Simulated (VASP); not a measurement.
# From one sheet to two: 1T-CdCl2 monolayer, part 6 of 9

What are the lattice, gap and band positions of 1T-CdCl2 monolayer, and what does a second sheet change?

VASP 6.6.1, plane waves and PAW; the level of theory is named at each step.

So far, gap on the k-mesh (eV): step 2 (relaxing the monolayer) 4.67; step 3 (a second relaxation) 4.66; step 5 (the slab in a field, field -0.1) 4.66.

## (8) A rigid stacking

This step: r2SCAN with rVV10; plane waves and PAW (Cd, Cl) (VASP 6.6.1).

System of this step: bilayer of 1T-CdCl2 monolayer. The cell holds 6 atoms: 2 Cd and 4 Cl. Cell: a = 3.813 Å, b = 3.813 Å, c = 25.934 Å, α = 90.0°, β = 90.0°, γ = 120.0°. upper sheet same orientation, shifted by (0.00, 0.00). Vacuum lies along c.

Two rigid sheets are set at a typed distance in several high-symmetry stackings, to find where to start. The upper sheet is shifted or turned in the plane and never flipped over.

Contents of INCAR:

```
SYSTEM = CdCl2
PREC = Normal
ENCUT = 360
EDIFF = 1E-05
NELM = 120
ISMEAR = 0
SIGMA = 0.03
LREAL = .FALSE.
ALGO = Normal
METAGGA = R2SCAN
LUSE_VDW = .TRUE.
IVDW_NL = 2
BPARAM = 11.95
CPARAM = 0.0093
LASPH = .TRUE.
NBANDS = 32
LORBIT = 11
LWAVE = .FALSE.
LCHARG = .FALSE.
KPAR = 4
IDIPOL = 3
LDIPOL = .TRUE.
DIPOL = 0.5 0.5 0.5
```

Contents of POSCAR:

```
CdCl2
1.0
    3.8125376227      0.0000000000      0.0000000000
   -1.9062688113      3.3017544342      0.0000000000
    0.0000000000      0.0000000000     25.9339943376
Cd Cl
2 4
Direct
    0.0000000000      0.0000000000      0.3839940100
    0.0000000000      0.0000000000      0.6160059900
    0.3333333300      0.6666666700      0.3277551400
    0.6666666700      0.3333333300      0.4402328900
    0.3333333300      0.6666666700      0.5597671100
    0.6666666700      0.3333333300      0.6722448600
```

Contents of KPOINTS:

```
Automatic mesh
0
Gamma
9 9 1
0 0 0
```

The projector-augmented-wave data sets are Cd and Cl (PBE family, release 64).

Run with:

```sh
$ mpirun -np 4 vasp_std
```

The program printed:

```text
[banner, memory and clock lines left out]
running    4 mpi-ranks, on    1 nodes
 distrk:  each k-point on    1 cores,    4 groups
 distr:  one band on    1 cores,    1 groups

 POSCAR found type information on POSCAR CdCl
 POSCAR found :  2 types and       6 ions
 [... a notice as in an earlier step ...]

 [... a notice as in an earlier step ...]

 LDA part: xc-table for (None), standard interpolation
 POSCAR, INCAR and KPOINTS ok, starting setup
 FFT: planning ... GRIDC
 FFT: planning ... GRID_SOFT
 FFT: planning ... GRID
 WAVECAR not read
 entering main loop
       N       E                     dE             d eps       ncg     rms          rms(c)
Total rVV10 correction in eV:      1.6861815    58.4703330
Total rVV10 correction in eV:      1.6861815    58.4703330
Total rVV10 correction in eV:      1.6861815    58.4703330
Total rVV10 correction in eV:      1.6861815    58.4703330
DAV:   1     0.324792491682E+03    0.32479E+03   -0.18584E+04   800   0.997E+02
DAV:   2    -0.427038995799E+02   -0.36750E+03   -0.35985E+03  1048   0.277E+02
DAV:   3    -0.844330855520E+02   -0.41729E+02   -0.41547E+02   832   0.952E+01
DAV:   4    -0.853025970270E+02   -0.86951E+00   -0.86743E+00   944   0.151E+01
DAV:   5    -0.853221881615E+02   -0.19591E-01   -0.19589E-01   928   0.228E+00    0.111E+01
Total rVV10 correction in eV:      1.7052641    58.4726690
Total rVV10 correction in eV:      1.7052641    58.4726690
Total rVV10 correction in eV:      1.7052641    58.4726690
Total rVV10 correction in eV:      1.7052641    58.4726690
DAV:   6    -0.707016544662E+02    0.14621E+02   -0.84602E+00   976   0.341E+01    0.132E+01
Total rVV10 correction in eV:      1.7062512    58.4732357
Total rVV10 correction in eV:      1.7062512    58.4732357
Total rVV10 correction in eV:      1.7062512    58.4732357
Total rVV10 correction in eV:      1.7062512    58.4732357
DAV:   7    -0.706913145372E+02    0.10340E-01   -0.57342E-01   928   0.522E+00    0.124E+01
Total rVV10 correction in eV:      1.7109203    58.4740489
Total rVV10 correction in eV:      1.7109203    58.4740489
Total rVV10 correction in eV:      1.7109203    58.4740489
Total rVV10 correction in eV:      1.7109203    58.4740489
DAV:   8    -0.707656996161E+02   -0.74385E-01   -0.85324E-02   968   0.316E+00    0.109E+01
Total rVV10 correction in eV:      1.7496754    58.4796579
Total rVV10 correction in eV:      1.7496754    58.4796579
Total rVV10 correction in eV:      1.7496754    58.4796579
Total rVV10 correction in eV:      1.7496754    58.4796579
DAV:   9    -0.708098804815E+02   -0.44181E-01   -0.71560E-01   912   0.846E+00    0.946E+00
Total rVV10 correction in eV:      1.7535013    58.4792138
Total rVV10 correction in eV:      1.7535013    58.4792138
Total rVV10 correction in eV:      1.7535013    58.4792138
Total rVV10 correction in eV:      1.7535013    58.4792138
DAV:  10    -0.707315095319E+02    0.78371E-01   -0.59138E-02  1000   0.224E+00    0.847E+00
Total rVV10 correction in eV:      1.7479619    58.4767939
Total rVV10 correction in eV:      1.7479619    58.4767939
Total rVV10 correction in eV:      1.7479619    58.4767939
Total rVV10 correction in eV:      1.7479619    58.4767939
DAV:  11    -0.706795750575E+02    0.51934E-01   -0.64875E-02   944   0.235E+00    0.584E+00
Total rVV10 correction in eV:      1.7433434    58.4748538
Total rVV10 correction in eV:      1.7433434    58.4748538
Total rVV10 correction in eV:      1.7433434    58.4748538
Total rVV10 correction in eV:      1.7433434    58.4748538
DAV:  12    -0.706551870957E+02    0.24388E-01   -0.47102E-02   912   0.176E+00    0.354E+00
Total rVV10 correction in eV:      1.7412113    58.4738077
Total rVV10 correction in eV:      1.7412113    58.4738077
Total rVV10 correction in eV:      1.7412113    58.4738077
Total rVV10 correction in eV:      1.7412113    58.4738077
DAV:  13    -0.706494972079E+02    0.56899E-02   -0.13768E-02   928   0.780E-01    0.223E+00
Total rVV10 correction in eV:      1.7395709    58.4729815
Total rVV10 correction in eV:      1.7395709    58.4729815
Total rVV10 correction in eV:      1.7395709    58.4729815
Total rVV10 correction in eV:      1.7395709    58.4729815
DAV:  14    -0.706466296452E+02    0.28676E-02   -0.54006E-03   976   0.565E-01    0.130E+00
Total rVV10 correction in eV:      1.7381315    58.4721483
Total rVV10 correction in eV:      1.7381315    58.4721483
Total rVV10 correction in eV:      1.7381315    58.4721483
Total rVV10 correction in eV:      1.7381315    58.4721483
DAV:  15    -0.706459502366E+02    0.67941E-03   -0.38209E-03   928   0.439E-01    0.609E-01
Total rVV10 correction in eV:      1.7367247    58.4713856
Total rVV10 correction in eV:      1.7367247    58.4713856
Total rVV10 correction in eV:      1.7367247    58.4713856
Total rVV10 correction in eV:      1.7367247    58.4713856
DAV:  16    -0.706459812980E+02   -0.31061E-04   -0.21182E-03   992   0.334E-01    0.296E-02
Total rVV10 correction in eV:      1.7368331    58.4712471
Total rVV10 correction in eV:      1.7368331    58.4712471
Total rVV10 correction in eV:      1.7368331    58.4712471
Total rVV10 correction in eV:      1.7368331    58.4712471
DAV:  17    -0.706460181875E+02   -0.36890E-04   -0.21089E-04   912   0.115E-01    0.386E-02
Total rVV10 correction in eV:      1.7367470    58.4711306
Total rVV10 correction in eV:      1.7367470    58.4711306
Total rVV10 correction in eV:      1.7367470    58.4711306
Total rVV10 correction in eV:      1.7367470    58.4711306
DAV:  18    -0.706460586874E+02   -0.40500E-04   -0.18733E-05   632   0.475E-02    0.245E-02
Total rVV10 correction in eV:      1.7367389    58.4710108
Total rVV10 correction in eV:      1.7367389    58.4710108
Total rVV10 correction in eV:      1.7367389    58.4710108
Total rVV10 correction in eV:      1.7367389    58.4710108
DAV:  19    -0.706460445466E+02    0.14141E-04   -0.66823E-06   592   0.177E-02    0.204E-02
Total rVV10 correction in eV:      1.7366754    58.4708601
Total rVV10 correction in eV:      1.7366754    58.4708601
Total rVV10 correction in eV:      1.7366754    58.4708601
Total rVV10 correction in eV:      1.7366754    58.4708601
DAV:  20    -0.706460612430E+02   -0.16696E-04   -0.70116E-06   608   0.261E-02    0.371E-02
Total rVV10 correction in eV:      1.7367390    58.4707572
Total rVV10 correction in eV:      1.7367390    58.4707572
Total rVV10 correction in eV:      1.7367390    58.4707572
Total rVV10 correction in eV:      1.7367390    58.4707572
DAV:  21    -0.706460629967E+02   -0.17537E-05   -0.24411E-06   608   0.146E-02
Total rVV10 correction in eV:      1.7367459    58.4706574
Total rVV10 correction in eV:      1.7367459    58.4706574
Total rVV10 correction in eV:      1.7367459    58.4706574
Total rVV10 correction in eV:      1.7367459    58.4706574
Total rVV10 correction in eV:      1.7367249    58.4707239
Total rVV10 correction in eV:      1.7367249    58.4707239
Total rVV10 correction in eV:      1.7367249    58.4707239
Total rVV10 correction in eV:      1.7367249    58.4707239
   1 F= -.70646063E+02 E0= -.70646063E+02  d E =-.210080E-21
```

The job ended after 93 s (4 MPI ranks of Intel Xeon 6975P-C (Granite Rapids), shared host; peak memory 1.5 GiB).

From OUTCAR (step 8):

```text
   k-points           NKPTS =     12   k-points in BZ     NKDIM =     12   number of bands    NBANDS=     32

   ENCUT  =  360.0 eV  26.46 Ry    5.14 a.u.   5.90  5.90 40.12*2*pi/ulx,y,z

   NELECT =      52.0000    total number of electrons

 E-fermi :  -4.6668

 k-point     1 :       0.0000    0.0000    0.0000
  band No.  band energies     occupation
    ...
     22      -5.3497      2.00000
     23      -4.9080      2.00000
     24      -4.9080      2.00000
     25      -4.8616      2.00000
     26      -4.8616      2.00000
     27      -0.4380      0.00000
     28       0.0546      0.00000
     29       2.0368      0.00000
     30       2.1041      0.00000
     31       3.4579      0.00000
    ...

  Total       -0.0124356     -0.0124356     -0.4701617     -0.0000000      0.0000000     -0.0000000
  in kB       -0.0610310     -0.0610310     -2.3074351     -0.0000000      0.0000000     -0.0000000
  external PRESSURE =      -0.8098324 kB  Pullay stress =       0.0000000 kB

 POSITION                                       TOTAL-FORCE (eV/Angst)
 -----------------------------------------------------------------------------------
      0.00000      0.00000      9.95850        -0.000000     -0.000000      0.013741
      0.00000      0.00000     15.97550        -0.000000      0.000000     -0.013741
     -0.00000      2.20117      8.50000        -0.000000      0.000000      0.007975
      1.90627      1.10058     11.41700        -0.000000     -0.000000      0.022894
     -0.00000      2.20117     14.51700         0.000000      0.000000     -0.022894
      1.90627      1.10058     17.43399         0.000000      0.000000     -0.007975
 -----------------------------------------------------------------------------------
    total drift:                                0.000000      0.000000      0.000000

  FREE ENERGIE OF THE ION-ELECTRON SYSTEM (eV)
  ---------------------------------------------------
  free  energy   TOTEN  =       -70.6460629967 eV

  energy  without entropy=      -70.6460629967  energy(sigma->0) =      -70.64606300

 vacuum level on the upper side and lower side of the slab         3.494         3.494

[... 3 parts as in an earlier step ...]

[... 13 further parts left out ...]
```

Numbers from this step:

| Item | Value |
| --- | --- |
| electronic cycles | 21 |
| electrons | 52 |
| free energy (TOTEN) | -70.6461 eV |
| Fermi energy | -4.667 eV |
| gap on the k-mesh | 4.424 eV |
| least direct gap on the k-mesh | 4.424 eV |

Energy at zero smearing: -70.64606 eV.

## (9) A rigid stacking

INCAR is that of step 8.

Contents of POSCAR:

```
CdCl2
1.0
    3.8125376227      0.0000000000      0.0000000000
   -1.9062688113      3.3017544342      0.0000000000
    0.0000000000      0.0000000000     25.9339943376
Cd Cl
2 4
Direct
    0.0000000000      0.0000000000      0.3839940100
    0.3333333300      0.6666666700      0.6160059900
    0.3333333300      0.6666666700      0.3277551400
    0.6666666700      0.3333333300      0.4402328900
    0.6666666700      0.3333333300      0.5597671100
    0.0000000000      1.0000000000      0.6722448600
```

KPOINTS is that of step 8.

Run with:

```sh
$ mpirun -np 4 vasp_std
```

The program printed:

```text
[... set-up lines as in an earlier step ...]
 entering main loop
       N       E                     dE             d eps       ncg     rms          rms(c)
Total rVV10 correction in eV:      1.6872821    58.4703355
Total rVV10 correction in eV:      1.6872821    58.4703355
Total rVV10 correction in eV:      1.6872821    58.4703355
Total rVV10 correction in eV:      1.6872821    58.4703355
DAV:   1     0.325143890731E+03    0.32514E+03   -0.18569E+04   792   0.996E+02
DAV:   2    -0.418044506393E+02   -0.36695E+03   -0.35948E+03  1040   0.278E+02
DAV:   3    -0.843385383333E+02   -0.42534E+02   -0.42343E+02   840   0.958E+01
DAV:   4    -0.852233441831E+02   -0.88481E+00   -0.88252E+00   952   0.152E+01
DAV:   5    -0.852426650204E+02   -0.19321E-01   -0.19318E-01   912   0.229E+00    0.113E+01
Total rVV10 correction in eV:      1.7070862    58.4731603
Total rVV10 correction in eV:      1.7070862    58.4731603
Total rVV10 correction in eV:      1.7070862    58.4731603
Total rVV10 correction in eV:      1.7070862    58.4731603
[...]
Total rVV10 correction in eV:      1.7391039    58.4715309
DAV:  16    -0.705113291144E+02   -0.18686E-03   -0.48069E-04   936   0.130E-01    0.539E-02
Total rVV10 correction in eV:      1.7391148    58.4713879
Total rVV10 correction in eV:      1.7391148    58.4713879
Total rVV10 correction in eV:      1.7391148    58.4713879
Total rVV10 correction in eV:      1.7391148    58.4713879
DAV:  17    -0.705113453342E+02   -0.16220E-04   -0.35256E-05   888   0.486E-02    0.583E-02
Total rVV10 correction in eV:      1.7391805    58.4712139
Total rVV10 correction in eV:      1.7391805    58.4712139
Total rVV10 correction in eV:      1.7391805    58.4712139
Total rVV10 correction in eV:      1.7391805    58.4712139
DAV:  18    -0.705113434869E+02    0.18473E-05   -0.90195E-06   592   0.257E-02
Total rVV10 correction in eV:      1.7391840    58.4706314
Total rVV10 correction in eV:      1.7391840    58.4706314
Total rVV10 correction in eV:      1.7391840    58.4706314
Total rVV10 correction in eV:      1.7391840    58.4706314
Total rVV10 correction in eV:      1.7391614    58.4709881
Total rVV10 correction in eV:      1.7391614    58.4709881
Total rVV10 correction in eV:      1.7391614    58.4709881
Total rVV10 correction in eV:      1.7391614    58.4709881
   1 F= -.70511343E+02 E0= -.70511343E+02  d E =-.102216E-18
```

Elapsed: 67 s, on 4 MPI ranks; peak memory 1.5 GiB.

From OUTCAR (step 9):

```text
  Total       -0.1287745     -0.1287745      1.0097152     -0.0000000      0.0000000      0.0000000
  in kB       -0.6319927     -0.6319927      4.9554276     -0.0000000      0.0000000      0.0000000
  external PRESSURE =       1.2304807 kB  Pullay stress =       0.0000000 kB

 POSITION                                       TOTAL-FORCE (eV/Angst)
 -----------------------------------------------------------------------------------
      0.00000      0.00000      9.95850         0.000000     -0.000000     -0.026296
     -0.00000      2.20117     15.97550        -0.000000      0.000000      0.026296
     -0.00000      2.20117      8.50000         0.000000     -0.000000      0.004477
      1.90627      1.10058     11.41700        -0.000000      0.000000     -0.383150
      1.90627      1.10058     14.51700         0.000000     -0.000000      0.383150
      0.00000      0.00000     17.43399        -0.000000      0.000000     -0.004477
 -----------------------------------------------------------------------------------
    total drift:                               -0.000012      0.000007     -0.000009

  FREE ENERGIE OF THE ION-ELECTRON SYSTEM (eV)
  ---------------------------------------------------
  free  energy   TOTEN  =       -70.5113434869 eV

  energy  without entropy=      -70.5113434869  energy(sigma->0) =      -70.51134349

[... 2 parts as in an earlier step ...]

[... 1 further part left out ...]
[key lines of the parts left out:]
E-fermi :  -4.5033
```

Energy at zero smearing: -70.51134 eV.

## (10) A rigid stacking

INCAR is that of step 9.

Contents of POSCAR:

```
CdCl2
1.0
    3.8125376227      0.0000000000      0.0000000000
   -1.9062688113      3.3017544342      0.0000000000
    0.0000000000      0.0000000000     25.9339943376
Cd Cl
2 4
Direct
    0.0000000000      0.0000000000      0.3839940100
    0.6666666700      0.3333333300      0.6160059900
    0.3333333300      0.6666666700      0.3277551400
    0.6666666700      0.3333333300      0.4402328900
    1.0000000000      0.0000000000      0.5597671100
    0.3333333300      0.6666666700      0.6722448600
```

KPOINTS is that of step 9.

Run with:

```sh
$ mpirun -np 4 vasp_std
```

The program printed:

```text
[... set-up lines as in an earlier step ...]
 entering main loop
       N       E                     dE             d eps       ncg     rms          rms(c)
Total rVV10 correction in eV:      1.6862641    58.4703584
Total rVV10 correction in eV:      1.6862641    58.4703584
Total rVV10 correction in eV:      1.6862641    58.4703584
Total rVV10 correction in eV:      1.6862641    58.4703584
DAV:   1     0.323954405460E+03    0.32395E+03   -0.18579E+04   776   0.997E+02
DAV:   2    -0.426947225227E+02   -0.36665E+03   -0.35981E+03  1064   0.278E+02
DAV:   3    -0.844443496252E+02   -0.41750E+02   -0.41561E+02   800   0.954E+01
DAV:   4    -0.853024743649E+02   -0.85812E+00   -0.85568E+00   944   0.150E+01
DAV:   5    -0.853216443731E+02   -0.19170E-01   -0.19168E-01   912   0.228E+00    0.111E+01
Total rVV10 correction in eV:      1.7052916    58.4733383
Total rVV10 correction in eV:      1.7052916    58.4733383
Total rVV10 correction in eV:      1.7052916    58.4733383
Total rVV10 correction in eV:      1.7052916    58.4733383
[...]
Total rVV10 correction in eV:      1.7365125    58.4708636
DAV:  20    -0.706488154293E+02   -0.83391E-04   -0.16438E-05   608   0.422E-02    0.405E-02
Total rVV10 correction in eV:      1.7365531    58.4707955
Total rVV10 correction in eV:      1.7365531    58.4707955
Total rVV10 correction in eV:      1.7365531    58.4707955
Total rVV10 correction in eV:      1.7365531    58.4707955
DAV:  21    -0.706487842870E+02    0.31142E-04   -0.35197E-06   584   0.177E-02    0.267E-02
Total rVV10 correction in eV:      1.7365577    58.4707425
Total rVV10 correction in eV:      1.7365577    58.4707425
Total rVV10 correction in eV:      1.7365577    58.4707425
Total rVV10 correction in eV:      1.7365577    58.4707425
DAV:  22    -0.706487922340E+02   -0.79470E-05   -0.76034E-07   600   0.685E-03
Total rVV10 correction in eV:      1.7365840    58.4706654
Total rVV10 correction in eV:      1.7365840    58.4706654
Total rVV10 correction in eV:      1.7365840    58.4706654
Total rVV10 correction in eV:      1.7365840    58.4706654
Total rVV10 correction in eV:      1.7366020    58.4707046
Total rVV10 correction in eV:      1.7366020    58.4707046
Total rVV10 correction in eV:      1.7366020    58.4707046
Total rVV10 correction in eV:      1.7366020    58.4707046
   1 F= -.70648792E+02 E0= -.70648792E+02  d E =-.214602E-19
```

Wall time 75 s (4 MPI ranks); peak memory 1.5 GiB.

From OUTCAR (step 10):

```text
  Total        0.0033214      0.0033214     -0.4859376      0.0000000      0.0000000      0.0000000
  in kB        0.0163008      0.0163008     -2.3848595      0.0000000      0.0000000      0.0000000
  external PRESSURE =      -0.7840860 kB  Pullay stress =       0.0000000 kB

 POSITION                                       TOTAL-FORCE (eV/Angst)
 -----------------------------------------------------------------------------------
      0.00000      0.00000      9.95850        -0.000000      0.000000      0.019517
      1.90627      1.10058     15.97550         0.000000     -0.000000     -0.019517
     -0.00000      2.20117      8.50000         0.000000     -0.000000      0.011289
      1.90627      1.10058     11.41700         0.000000      0.000000      0.018181
      0.00000      0.00000     14.51700        -0.000000     -0.000000     -0.018181
     -0.00000      2.20117     17.43399        -0.000000      0.000000     -0.011289
 -----------------------------------------------------------------------------------
    total drift:                                0.000012     -0.000007      0.000009

  FREE ENERGIE OF THE ION-ELECTRON SYSTEM (eV)
  ---------------------------------------------------
  free  energy   TOTEN  =       -70.6487922340 eV

  energy  without entropy=      -70.6487922340  energy(sigma->0) =      -70.64879223

[... 2 parts as in an earlier step ...]

[... 1 further part left out ...]
[key lines of the parts left out:]
E-fermi :  -4.6799
```

Energy at zero smearing: -70.64879 eV.

[end of part 6 of 9]

[Lines on the potential files, build, host, timing and source positions are cut from VASP's logs without a mark.]

[Logs are printed without paths, hosts, clocks, repeated set-up lines and the standing remarks that a program may print on its own settings, such as how far it seeks lower states.]

[Hosts, paths, dates, database ids (printed as entryN), source tags and the programs' standing remarks are cut or masked in the printed files.]

[Runs that stopped without an error message from VASP are left out.]

[In band tables of VASP the shares of atoms and orbitals are scaled to a sum of 1 inside the atoms' spheres.]
